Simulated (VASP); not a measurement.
Write the native input for VASP 6.6.1 that does the following.

```
Task                   : single point
Functional             : r2SCAN
Potentials or basis    : VASP PAW PBE potentials, release 64 (K_sv, Mg, P)
Cutoff                 : 520 eV
k mesh                 : 8 × 8 × 8
Occupations            : fermi-dirac, width 0.1 eV
Spin                   : no spin polarisation
Dipole correction      : no
Further INCAR settings : ALGO = Normal; EDIFF = 1e-06; NBANDS = 21
```

KMgP3:

```
K Mg P
1.0
     4.33408    0.00000    0.00000
     0.00000    4.33408    0.00000
     0.00000    0.00000    4.33408
K Mg P
1 1 3
Direct
  0.50000 0.50000 0.50000
  0.00000 0.00000 0.00000
  0.50000 0.00000 0.00000
  0.00000 0.50000 0.00000
  0.00000 0.00000 0.50000
```

The cell was built by a generator and needn't be a form met in nature.

These files were run (other wordings do the same):

POSCAR

```
KMgP3
1.0
    4.3340790000      0.0000000000      0.0000000000
    0.0000000000      4.3340790000      0.0000000000
    0.0000000000      0.0000000000      4.3340790000
K Mg P
1 1 3
Direct
    0.5000000000      0.5000000000      0.5000000000
    0.0000000000      0.0000000000      0.0000000000
    0.5000000000      0.0000000000      0.0000000000
    0.0000000000      0.5000000000      0.0000000000
    0.0000000000      0.0000000000      0.5000000000
```

INCAR.step1

```
PREC     = Accurate       # precision mode
ENCUT    = 520            # plane-wave cutoff, eV
ISMEAR   = -1             # smearing method
SIGMA    = 0.1            # smearing width, eV
LREAL    = False          # projectors in reciprocal space
LASPH    = True           # aspherical terms in the spheres
NELM     = 80             # most SCF steps
NBANDS   = 21             # bands
GGA      = PE             # functional
ALGO     = Normal         # electronic algorithm
EDIFF    = 1E-4           # SCF threshold, eV
LWAVE    = True           # write WAVECAR
LCHARG   = False          # write CHGCAR
```

INCAR.step2

```
PREC     = Accurate       # precision mode
ENCUT    = 520            # plane-wave cutoff, eV
EDIFF    = 1E-6           # SCF threshold, eV
ISMEAR   = -1             # smearing method
SIGMA    = 0.1            # smearing width, eV
LREAL    = False          # projectors in reciprocal space
LASPH    = True           # aspherical terms in the spheres
NELM     = 80             # most SCF steps
ALGO     = Normal         # electronic algorithm
ISIF     = 2              # what is computed and relaxed
LWAVE    = False          # write WAVECAR
LCHARG   = False          # write CHGCAR
METAGGA  = R2SCAN         # meta-GGA
LMIXTAU  = True         
NBANDS   = 21             # bands
ISTART   = 1
```

KPOINTS

```
Automatic mesh
0
Gamma
  8 8 8
```

Potentials or basis: VASP PAW PBE potentials, release 64 (K_sv, Mg, P).

Command:

```console
$ cat potpaw_PBE.64/K_sv/POTCAR potpaw_PBE.64/Mg/POTCAR potpaw_PBE.64/P/POTCAR > POTCAR
$ cp INCAR.step1 INCAR
$ mpirun -np 1 vasp_std > vasp.out
$ cp INCAR.step2 INCAR
$ mpirun -np 1 vasp_std > vasp.out
```

Results of the run:

The pressure is 34.5 GPa and the band gap on the k mesh is none (metal or under the smearing width).

Caveat: the pressure on the cell as given is tens of GPa; the PAW data sets were made with another functional, which shifts forces and pressure a little.

Wall time 56 s on 1 thread of Intel(R) Xeon(R) 6975P-C (Granite Rapids), on a shared host, peak memory 0.22 GiB.
